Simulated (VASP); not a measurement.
A cell of GaN (wurtzite) near equilibrium:

```xyz
4
Lattice="1.6096 -2.7879 0.0000 1.6096 2.7879 0.0000 0.0000 0.0000 5.2396" Properties=species:S:1:pos:R:3 pbc="T T T"
Ga     1.6096    -0.9293     2.6200
Ga     1.6096     0.9293     0.0002
N      1.6096    -0.9293     4.5949
N      1.6096     0.9293     1.9751
```

The numbers are results of PBE GGA, VASP's PBE PAW potentials (set 64) (plane waves; VASP 6.6.1), not measurements.

```
run               ΔE (meV/atom)    σxx    σyy    σzz  largest shear component, with its sign (GPa)
----------------  -------------  -----  -----  -----  --------------------------------------------
as it is                    0.0  -0.08  -0.08   0.17                                          0.00
after one change            9.9  -9.11  -3.14  -2.07                                          0.00
```
Stress is in GPa, positive when the cell is compressed.

Problem. Which change was made?
(A) uniaxial strain of +4.0 % along y
(B) shear strain γ_xy = +3.0 % with the ions relaxed
(C) shear strain γ_xy = -2.0 %
(D) uniaxial strain of +3.0 % along x with the ions relaxed

Solution. D, uniaxial strain of +3.0 % along x with the ions relaxed

The compound is GaN in the wurtzite structure.
